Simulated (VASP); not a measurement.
An input for the unnamed code (written as the equivalent of a VASP run, and not itself run):

Unnamed-code input:
```yaml
crystal:
  lattice:
    - [0.0000000, 2.3004000, 2.3004000]
    - [2.3004000, 0.0000000, 2.3004000]
    - [2.3004000, 2.3004000, 0.0000000]
  atoms:
    - { symbol: In, position: [0.0000000, 0.0000000, 0.0000000] }
    - { symbol: N, position: [0.5000000, 0.5000000, 0.5000000] }
kpoints:
  mp_grid: { grid: [9, 9, 9] }
hamiltonian:
  xc: pbesol
  pseudopotentials: { kind: paw }
scf:
  occupations: { method: gaussian, width: 0.05 }
  max_iter: 100
relax:
  max_steps: 60
  f_tol: 0.01
  cell: {}
output: { forces: true, stress: true, eigenvalues: true }
```

Question: Translate this input to VASP (INCAR, KPOINTS, POSCAR, choice of POTCAR).

Answer: One answer among several that fit: 
### INCAR
```
# general
SYSTEM =InN
PREC   =Accurate
ENCUT  =520   # plane-wave cut-off (eV)
LREAL  =.False.   # projection in real space or not
LASPH  =.True.

# electronic loop
EDIFF  =1E-6
NELM   =100   # most electronic steps
ALGO   =Normal
LMAXMIX=4   # l cut-off of mixed one-centre charges

# smearing
ISMEAR =0
SIGMA  =0.05   # width (eV)

# functional
GGA    =PS

# ions
IBRION =2
NSW    =60   # most ionic steps
ISIF   =3   # ions, shape and volume
EDIFFG =-0.01   # ionic stop

# output
LWAVE  =.False.
LCHARG =.False.
```

KPOINTS:
```
Automatic mesh
0
Gamma
9 9 9
0 0 0
```

### POSCAR
```
InN
1.0
  0.0000000000   2.3004000000   2.3004000000
  2.3004000000   0.0000000000   2.3004000000
  2.3004000000   2.3004000000   0.0000000000
In N
1 1
Cartesian
  0.0000000000   0.0000000000   0.0000000000
  2.3004000000   2.3004000000   2.3004000000
```

POTCAR, in this order: In_d N (PBE.64 set). Program: vasp_std.

Limits of the translation: each code has its own PAW files, so the cut-off isn't converted (ENCUT is set for VASP's; basis.ecutwfc is left out, and the unnamed code then takes the one that its files recommend); the unnamed code stops its SCF on the density residual and VASP on the energy change (EDIFF).

The structure was generated: InN was put into the rock salt type (Fm-3m), which need not be its known phase. This run relaxes it. Symmetry was kept, so distortions that lower it aren't found.
